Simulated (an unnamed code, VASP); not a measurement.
# MgS: VASP beside the unnamed code

Aim: how closely do two programs agree when they are given the same cell, functional and k mesh? The cell is taken from a series of runs on this material, whose earlier steps may have relaxed, scaled, displaced or heated it; both programs get it as it stands.

Program: the unnamed code. Level of theory: plane waves, with VASP 6.6.1 beside it; PBE. Results are calculated unless marked as measured.

**1. The structure**

The cell holds 4 atoms: 2 Mg and 2 S. Its edges and angles: a = 3.588 Å, b = 3.588 Å, c = 29.000 Å, α = 90.0°, β = 90.0°, γ = 90.0°. Vacuum lies along c.

**2. VASP: zone-centre phonons, PBE**

Second derivatives magnify differences that forces hide, and they need a tight electronic threshold.

Lines of VASP's logs that name or quote its potential files are left out.

The input, INCAR:

```
SYSTEM = MgS
PREC = Accurate
ENCUT = 600
EDIFF = 1E-08
NELM = 120
ISMEAR = 0
SIGMA = 0.01
LREAL = .FALSE.
ALGO = Normal
GGA = PE
NBANDS = 14
LORBIT = 11
LWAVE = .FALSE.
LCHARG = .FALSE.
ISIF = 2
IBRION = 8
LASPH = .TRUE.
GGA_COMPAT = .FALSE.
EFERMI = MIDGAP
NELMDL = -8
KPAR = 2
```

The input, POSCAR:

```
MgS
1.0
    2.5374112616      2.5374112616      0.0000000000
   -2.5374112616      2.5374112616      0.0000000000
    0.0000000000      0.0000000000     28.9999792000
Mg S
2 2
Direct
    0.0000000000      0.0000000000      0.2302859208
    0.5000000000      0.5000000000      0.3076454995
    0.5000000000      0.5000000000      0.2191985176
    0.0000000000      0.0000000000      0.3187329027
```

The input, KPOINTS:

```
Automatic mesh
0
Gamma
8 8 1
0 0 0
```

PAW data sets: Mg and S (PBE family, release 64).

On the command line:

```bash
$ mpirun -np 2 vasp_std
```

Numbers of over 12 decimals in the logs are rounded to 6 here.

The log of the run:

```text
[banner, memory and clock lines left out]
running    2 mpi-ranks, on    1 nodes
 distrk:  each k-point on    1 cores,    2 groups
 distr:  one band on    1 cores,    1 groups

 POSCAR found type information on POSCAR MgS
 POSCAR found :  2 types and       4 ions
 LDA part: xc-table for (Slater+PW92), standard interpolation
 POSCAR, INCAR and KPOINTS ok, starting setup
 FFT: planning ... GRIDC
 FFT: planning ... GRID_SOFT
 FFT: planning ... GRID
 WAVECAR not read
 entering main loop
       N       E                     dE             d eps       ncg     rms          rms(c)
DAV:   1     0.118137171091E+03    0.11814E+03   -0.47726E+03   420   0.846E+02
DAV:   2     0.246871039246E+01   -0.11567E+03   -0.10559E+03   738   0.136E+02
DAV:   3    -0.168689168718E+02   -0.19338E+02   -0.19146E+02   560   0.685E+01
DAV:   4    -0.176008855656E+02   -0.73197E+00   -0.73119E+00   564   0.165E+01
DAV:   5    -0.176185011511E+02   -0.17616E-01   -0.17614E-01   610   0.259E+00
DAV:   6    -0.176190098353E+02   -0.50868E-03   -0.50861E-03   566   0.460E-01
DAV:   7    -0.176190316625E+02   -0.21827E-04   -0.21827E-04   598   0.883E-02
DAV:   8    -0.176190329027E+02   -0.12401E-05   -0.12400E-05   580   0.197E-02    0.653E+00
DAV:   9    -0.166310040584E+02    0.98803E+00   -0.16411E+00   534   0.610E+00    0.488E+00
DAV:  10    -0.164892526634E+02    0.14175E+00   -0.59893E-01   540   0.366E+00    0.298E+00
DAV:  11    -0.164839781090E+02    0.52746E-02   -0.49302E-02   564   0.138E+00    0.101E+00
DAV:  12    -0.164847709597E+02   -0.79285E-03   -0.38469E-03   528   0.439E-01    0.155E-01
DAV:  13    -0.164845375423E+02    0.23342E-03   -0.65367E-04   558   0.136E-01    0.952E-02
DAV:  14    -0.164839265614E+02    0.61098E-03   -0.11153E-03   546   0.173E-01    0.588E-02
[...]
DAV:  23    -0.164852417848E+02   -0.68159E-05   -0.19397E-07   540   0.203E-03    0.170E-03
DAV:  24    -0.164852465884E+02   -0.48037E-05   -0.82439E-08   522   0.127E-03    0.864E-04
DAV:  25    -0.164852491468E+02   -0.25584E-05   -0.46415E-08   494   0.761E-04    0.898E-04
DAV:  26    -0.164852495425E+02   -0.39563E-06    0.16271E-09   434   0.213E-04    0.154E-04
DAV:  27    -0.164852501247E+02   -0.58227E-06   -0.51798E-09   406   0.259E-04    0.108E-04
DAV:  28    -0.164852501655E+02   -0.40766E-07    0.28110E-09   420   0.775E-05    0.374E-05
DAV:  29    -0.164852501898E+02   -0.24343E-07    0.30028E-09   348   0.561E-05    0.238E-05
DAV:  30    -0.164852501959E+02   -0.60693E-08    0.31667E-09   402   0.286E-05
   1 F= -.16485250E+02 E0= -.16485250E+02  d E =0.000000E+00
 Linear response reoptimize wavefunctions to high precision
DAV:   1    -0.164852501980E+02   -0.20659E-08    0.31879E-09   348   0.143E-05
DAV:   2    -0.164852501980E+02   -0.18645E-10    0.32018E-09   420   0.639E-06
DAV:   3    -0.164852501979E+02    0.49567E-10    0.31850E-09   342   0.319E-06
 Linear response DOF=           4
 Linear response progress:
  Degree of freedom:   1/  4
       N       E                     dE             d eps       ncg     rms          rms(c)
RMM:   1    -0.222785894044E-02   -0.22279E-02    0.95727E-04  1173   0.425E-01
RMM:   2    -0.211290621478E-02    0.11495E-03   -0.24822E-04   988   0.998E-02    0.630E-02
RMM:   3    -0.206207652076E-02    0.50830E-04   -0.88605E-05   957   0.422E-02    0.346E-02
RMM:   4    -0.206622584955E-02   -0.41493E-05   -0.73761E-05   997   0.387E-02    0.749E-03
RMM:   5    -0.205403535037E-02    0.12190E-04   -0.11740E-05  1017   0.161E-02    0.219E-03
RMM:   6    -0.205567146543E-02   -0.16361E-05   -0.53894E-07  1088   0.413E-03    0.714E-04
RMM:   7    -0.205439011450E-02    0.12814E-05   -0.89268E-08  1069   0.167E-03    0.606E-04
RMM:   8    -0.205355976333E-02    0.83035E-06   -0.62807E-08  1094   0.109E-03    0.486E-05
RMM:   9    -0.205353664349E-02    0.23120E-07   -0.36977E-09  1111   0.359E-04    0.642E-05
RMM:  10    -0.205356812717E-02   -0.31484E-07    0.29531E-10  1107   0.922E-05    0.204E-05
RMM:  11    -0.205357637326E-02   -0.82461E-08    0.23819E-09  1105   0.402E-05    0.587E-06
 first order change of Fermi-energy  -0.47405E-04
 force on displaced ion       1 direction 1 :  -3.960   0.000  -0.000
 Linear response progress:
  Degree of freedom:   2/  4
       N       E                     dE             d eps       ncg     rms          rms(c)
RMM:   1    -0.510191607395E-02   -0.51019E-02   -0.79321E-05   984   0.425E-01
RMM:   2    -0.458292989523E-02    0.51899E-03   -0.38403E-04   759   0.118E-01    0.686E-02
RMM:   3    -0.439597947775E-02    0.18695E-03   -0.13292E-04   819   0.450E-02    0.387E-02
RMM:   4    -0.428556357199E-02    0.11042E-03   -0.84170E-05   830   0.403E-02    0.165E-02
RMM:   5    -0.425215513808E-02    0.33408E-04   -0.22056E-05   812   0.239E-02    0.671E-03
RMM:   6    -0.424951518076E-02    0.26400E-05   -0.29420E-06   815   0.761E-03    0.223E-03
RMM:   7    -0.425053356586E-02   -0.10184E-05   -0.53874E-07   808   0.311E-03    0.781E-04
RMM:   8    -0.425122300065E-02   -0.68943E-06   -0.11298E-07   806   0.125E-03    0.461E-04
RMM:   9    -0.425221786562E-02   -0.99486E-06   -0.35022E-07   806   0.182E-03    0.388E-04
RMM:  10    -0.425272200496E-02   -0.50414E-06   -0.14138E-07   844   0.116E-03    0.151E-04
RMM:  11    -0.425275509387E-02   -0.33089E-07   -0.70996E-08   851   0.751E-04    0.138E-04
RMM:  12    -0.425282466659E-02   -0.69573E-07    0.28625E-08   848   0.359E-04    0.620E-05
RMM:  13    -0.425290303009E-02   -0.78364E-07    0.97635E-08   848   0.286E-04    0.239E-05
RMM:  14    -0.425291361808E-02   -0.10588E-07   -0.21265E-09   853   0.133E-04    0.215E-05
RMM:  15    -0.425292589327E-02   -0.12275E-07    0.92536E-08   852   0.903E-05    0.133E-05
RMM:  16    -0.425292192717E-02    0.39661E-08    0.44261E-08   849   0.439E-05    0.361E-06
 first order change of Fermi-energy  -0.12541E+01
 force on displaced ion       1 direction 3 :   0.000   0.000  -4.919
 Linear response progress:
  Degree of freedom:   3/  4
       N       E                     dE             d eps       ncg     rms          rms(c)
RMM:   1    -0.106262307839E+00   -0.10626E+00    0.47114E-02  1345   0.212E+00
RMM:   2    -0.106515311383E+00   -0.25300E-03   -0.16738E-03   974   0.273E-01    0.116E-01
RMM:   3    -0.106993558861E+00   -0.47825E-03   -0.41664E-04   911   0.948E-02    0.538E-02
RMM:   4    -0.107557841385E+00   -0.56428E-03   -0.26593E-04   971   0.665E-02    0.186E-02
RMM:   5    -0.107631333681E+00   -0.73492E-04   -0.15045E-05  1019   0.240E-02    0.100E-02
RMM:   6    -0.107614051270E+00    0.17282E-04   -0.24722E-07  1115   0.431E-03    0.721E-03
RMM:   7    -0.107644623155E+00   -0.30572E-04   -0.12057E-06   930   0.429E-03    0.873E-04
RMM:   8    -0.107640738507E+00    0.38846E-05   -0.42150E-08  1103   0.834E-04    0.196E-04
RMM:   9    -0.107637688322E+00    0.30502E-05    0.15606E-08  1005   0.388E-04    0.135E-04
RMM:  10    -0.107638943398E+00   -0.12551E-05   -0.15054E-08  1027   0.162E-04    0.684E-05
RMM:  11    -0.107639324050E+00   -0.38065E-06   -0.34320E-09  1127   0.710E-05    0.313E-05
RMM:  12    -0.107639288220E+00    0.35830E-07    0.13842E-07  1122   0.200E-05    0.932E-06
RMM:  13    -0.107639338112E+00   -0.49892E-07    0.12820E-08  1069   0.784E-06    0.123E-06
RMM:  14    -0.107639330867E+00    0.72454E-08    0.34501E-08  1019   0.357E-06    0.171E-06
 first order change of Fermi-energy   0.21775E-03
 force on displaced ion       3 direction 1 :  -4.599   0.000   0.001
 Linear response progress:
  Degree of freedom:   4/  4
       N       E                     dE             d eps       ncg     rms          rms(c)
RMM:   1    -0.139586526910E+00   -0.13959E+00    0.41971E-02   916   0.205E+00
RMM:   2    -0.139337625846E+00    0.24890E-03   -0.20649E-03   681   0.286E-01    0.906E-02
RMM:   3    -0.139414053441E+00   -0.76428E-04   -0.56860E-04   732   0.971E-02    0.370E-02
RMM:   4    -0.139495174278E+00   -0.81121E-04   -0.21173E-04   826   0.467E-02    0.246E-02
RMM:   5    -0.139357317322E+00    0.13786E-03   -0.34099E-05   807   0.264E-02    0.107E-02
RMM:   6    -0.139351315986E+00    0.60013E-05   -0.13755E-06   804   0.534E-03    0.754E-03
RMM:   7    -0.139353958530E+00   -0.26425E-05   -0.24757E-06   803   0.576E-03    0.147E-03
RMM:   8    -0.139340051651E+00    0.13907E-04   -0.18372E-07   760   0.191E-03    0.762E-04
RMM:   9    -0.139329789801E+00    0.10262E-04   -0.41183E-07   811   0.204E-03    0.482E-04
RMM:  10    -0.139329292530E+00    0.49727E-06   -0.14631E-07   829   0.105E-03    0.315E-04
RMM:  11    -0.139324911704E+00    0.43808E-05   -0.14580E-07   819   0.109E-03    0.137E-04
RMM:  12    -0.139324572653E+00    0.33905E-06   -0.11847E-08   844   0.473E-04    0.864E-05
RMM:  13    -0.139324390908E+00    0.18175E-06   -0.38546E-08   846   0.377E-04    0.789E-05
RMM:  14    -0.139324603119E+00   -0.21221E-06   -0.40320E-07   817   0.256E-04    0.371E-05
RMM:  15    -0.139324521749E+00    0.81370E-07   -0.12459E-07   848   0.148E-04    0.199E-05
RMM:  16    -0.139324402297E+00    0.11945E-06   -0.18616E-07   850   0.909E-05    0.128E-05
RMM:  17    -0.139324391145E+00    0.11153E-07   -0.73581E-08   850   0.361E-05    0.764E-06
RMM:  18    -0.139324360906E+00    0.30238E-07   -0.24709E-08   847   0.298E-05    0.560E-06
RMM:  19    -0.139324354332E+00    0.65737E-08   -0.39486E-08   838   0.153E-05    0.304E-06
 first order change of Fermi-energy   0.17184E+01
 force on displaced ion       3 direction 3 :  -0.000   0.000  -5.739
 Linear response finished
```

OUTCAR, selected parts (step 2):

```text
ion  position               nearest neighbor table
   1  0.000  0.000  0.230-   3 2.56   3 2.56   3 2.56   3 2.56   4 2.56   2 3.39   2 3.39   2 3.39
                             2 3.39
   2  0.500  0.500  0.308-   4 2.56   4 2.56   4 2.56   4 2.56   3 2.56   1 3.39   1 3.39   1 3.39
                             1 3.39
   3  0.500  0.500  0.219-   1 2.56   1 2.56   1 2.56   1 2.56   2 2.56
   4  0.000  0.000  0.319-   2 2.56   2 2.56   2 2.56   2 2.56   1 2.56

  LATTYP: Found a simple tetragonal cell.
 ALAT       =     3.5884414195
 C/A-ratio  =     8.0814971766

 Subroutine GETGRP returns: Found 16 space group operations
 (whereof  8 operations were pure point group operations)

The static configuration has the point symmetry C_4v.
 The point group associated with its full space group is D_4h.

 Found     15 irreducible k-points:

   k-points           NKPTS =     15   k-points in BZ     NKDIM =     15   number of bands    NBANDS=     14

   dimension x,y,z NGX =    30 NGY =   30 NGZ =  240
   dimension x,y,z NGXF=    60 NGYF=   60 NGZF=  480

   ENCUT  =  600.0 eV  44.10 Ry    6.64 a.u.   7.17  7.17 57.92*2*pi/ulx,y,z

   NELECT =      16.0000    total number of electrons

 k-points in reciprocal lattice and weights: Automatic mesh
   0.00000000  0.00000000  0.00000000       0.016
   0.12500000  0.00000000  0.00000000       0.062
   0.25000000  0.00000000  0.00000000       0.062
   0.37500000  0.00000000  0.00000000       0.062
   0.50000000  0.00000000  0.00000000       0.031
   0.12500000  0.12500000  0.00000000       0.062
   0.25000000  0.12500000  0.00000000       0.125
   0.37500000  0.12500000  0.00000000       0.125
   0.50000000  0.12500000  0.00000000       0.062
[...]
0.50000000  0.37500000  0.00000000       0.062
   0.50000000  0.50000000  0.00000000       0.016

 average (electrostatic) potential at core
       1 -44.4777       2 -44.4777       3 -93.5706       4 -93.5706

  Total       -0.1295819     -0.1295819     -0.0540525      0.0000000      0.0000000      0.0000000
  in kB       -0.5559623     -0.5559623     -0.2319085      0.0000000      0.0000000      0.0000000
  external PRESSURE =      -0.4479444 kB  Pullay stress =       0.0000000 kB

  energy-cutoff  :      600.00
  volume of cell :      373.43
      direct lattice vectors                 reciprocal lattice vectors
     2.537411262  2.537411262  0.000000000     0.197051226  0.197051226  0.000000000
    -2.537411262  2.537411262  0.000000000    -0.197051226  0.197051226  0.000000000
     0.000000000  0.000000000 28.999979200     0.000000000  0.000000000  0.034482783

 POSITION                                       TOTAL-FORCE (eV/Angst)
 -----------------------------------------------------------------------------------
      0.00000      0.00000      6.67829         0.000000      0.000000      0.019384
      0.00000      2.53741      8.92171        -0.000000     -0.000000     -0.019384
      0.00000      2.53741      6.35675        -0.000000     -0.000000      0.002070
      0.00000      0.00000      9.24325         0.000000      0.000000     -0.002070
 -----------------------------------------------------------------------------------
    total drift:                               -0.000000      0.000000      0.000005

 Eigenvectors and eigenvalues of the dynamical matrix
 ----------------------------------------------------

   1 f  =    9.874702 THz    62.044582 2PiTHz  329.384599 cm-1    40.838467 meV
             X         Y         Z           dx          dy          dz
      0.000000  0.000000  6.678287     0.000000   -0.000000   -0.533271
      0.000000  2.537411  8.921713    -0.000000    0.000000   -0.533271
      0.000000  2.537411  6.356752    -0.000000    0.000000    0.464352
      0.000000  0.000000  9.243248     0.000000   -0.000000    0.464352

   2 f  =    8.359011 THz    52.521213 2PiTHz  278.826580 cm-1    34.570074 meV
             X         Y         Z           dx          dy          dz
      0.000000  0.000000  6.678287     0.278502    0.419128    0.000000
      0.000000  2.537411  8.921713    -0.278502   -0.419128   -0.000000
      0.000000  2.537411  6.356752    -0.274925   -0.413744    0.000000
      0.000000  0.000000  9.243248     0.274925    0.413744    0.000000

   3 f  =    8.359011 THz    52.521213 2PiTHz  278.826580 cm-1    34.570074 meV
             X         Y         Z           dx          dy          dz
      0.000000  0.000000  6.678287    -0.419128    0.278502   -0.000000
      0.000000  2.537411  8.921713     0.419128   -0.278502   -0.000000
      0.000000  2.537411  6.356752     0.413744   -0.274925   -0.000000
      0.000000  0.000000  9.243248    -0.413744    0.274925    0.000000

   4 f  =    7.992409 THz    50.217788 2PiTHz  266.598076 cm-1    33.053934 meV
             X         Y         Z           dx          dy          dz
      0.000000  0.000000  6.678287     0.226372    0.483035   -0.000000
      0.000000  2.537411  8.921713     0.226372    0.483035    0.000000
      0.000000  2.537411  6.356752    -0.196964   -0.420284   -0.000000
      0.000000  0.000000  9.243248    -0.196964   -0.420284   -0.000000

   5 f  =    7.992409 THz    50.217788 2PiTHz  266.598076 cm-1    33.053934 meV
             X         Y         Z           dx          dy          dz
      0.000000  0.000000  6.678287    -0.483035    0.226372    0.000000
      0.000000  2.537411  8.921713    -0.483035    0.226372   -0.000000
      0.000000  2.537411  6.356752     0.420284   -0.196964    0.000000
      0.000000  0.000000  9.243248     0.420284   -0.196964   -0.000000

   6 f  =    7.135566 THz    44.834082 2PiTHz  238.016853 cm-1    29.510315 meV
             X         Y         Z           dx          dy          dz
      0.000000  0.000000  6.678287     0.000000    0.000000    0.460435
      0.000000  2.537411  8.921713     0.000000    0.000000   -0.460435
      0.000000  2.537411  6.356752    -0.000000    0.000000    0.536656
      0.000000  0.000000  9.243248    -0.000000   -0.000000   -0.536656

   7 f  =    6.163051 THz    38.723592 2PiTHz  205.577256 cm-1    25.488320 meV
             X         Y         Z           dx          dy          dz
      0.000000  0.000000  6.678287     0.000000   -0.000000    0.536656
      0.000000  2.537411  8.921713    -0.000000    0.000000   -0.536656
      0.000000  2.537411  6.356752     0.000000   -0.000000   -0.460435
      0.000000  0.000000  9.243248    -0.000000   -0.000000    0.460435

   8 f  =    3.999925 THz    25.132270 2PiTHz  133.423134 cm-1    16.542353 meV
             X         Y         Z           dx          dy          dz
      0.000000  0.000000  6.678287     0.494082   -0.051491   -0.000000
      0.000000  2.537411  8.921713    -0.494082    0.051491   -0.000000
      0.000000  2.537411  6.356752     0.500511   -0.052161   -0.000000
      0.000000  0.000000  9.243248    -0.500511    0.052161   -0.000000

   9 f  =    3.999925 THz    25.132270 2PiTHz  133.423134 cm-1    16.542353 meV
             X         Y         Z           dx          dy          dz
      0.000000  0.000000  6.678287    -0.051491   -0.494082   -0.000000
      0.000000  2.537411  8.921713     0.051491    0.494082    0.000000
      0.000000  2.537411  6.356752    -0.052161   -0.500511    0.000000
      0.000000  0.000000  9.243248     0.052161    0.500511    0.000000

  10 f/i=    0.000831 THz     0.005221 2PiTHz    0.027717 cm-1     0.003436 meV
             X         Y         Z           dx          dy          dz
      0.000000  0.000000  6.678287     0.000000    0.000000    0.464352
      0.000000  2.537411  8.921713     0.000000    0.000000    0.464352
      0.000000  2.537411  6.356752     0.000000    0.000000    0.533271
      0.000000  0.000000  9.243248     0.000000    0.000000    0.533271

  11 f/i=    0.002381 THz     0.014959 2PiTHz    0.079416 cm-1     0.009846 meV
             X         Y         Z           dx          dy          dz
      0.000000  0.000000  6.678287     0.080072   -0.457189    0.000000
      0.000000  2.537411  8.921713     0.080072   -0.457189    0.000000
      0.000000  2.537411  6.356752     0.092027   -0.525450    0.000000
      0.000000  0.000000  9.243248     0.092027   -0.525450    0.000000

  12 f/i=    0.002381 THz     0.014959 2PiTHz    0.079416 cm-1     0.009846 meV
             X         Y         Z           dx          dy          dz
      0.000000  0.000000  6.678287     0.457189    0.080072   -0.000000
      0.000000  2.537411  8.921713     0.457189    0.080072   -0.000000
      0.000000  2.537411  6.356752     0.525450    0.092027   -0.000000
      0.000000  0.000000  9.243248     0.525450    0.092027   -0.000000

 ELASTIC MODULI CONTR FROM IONIC RELAXATION (kBar)
 Direction    XX          YY          ZZ          XY          YZ          ZX
 --------------------------------------------------------------------------------
 XX         -11.4096    -11.4096    -42.1574      0.0000     -0.0000      0.0000
 YY         -11.4096    -11.4096    -42.1574      0.0000     -0.0000      0.0000
 ZZ         -42.1574    -42.1574   -173.2718      0.0000     -0.0000      0.0000
 XY           0.0000      0.0000      0.0000      0.0000      0.0000      0.0000
 YZ          -0.0000     -0.0000     -0.0000      0.0000    -61.3995     -0.0000
 ZX           0.0000      0.0000      0.0000      0.0000     -0.0000    -55.0405
 --------------------------------------------------------------------------------
```

[end of part 1 of 2]

[Lines on the potential files, build, host, timing and source positions are cut from VASP's logs without a mark.]

[Logs are printed without paths, hosts, clocks, repeated set-up lines and the standing remarks that a program may print on its own settings, such as how far it seeks lower states.]

[Hosts, paths, dates, database ids (printed as entryN), source tags and the programs' standing remarks are cut or masked in the printed files.]

[VASP runs that did not converge can be left out without a line of their own.]
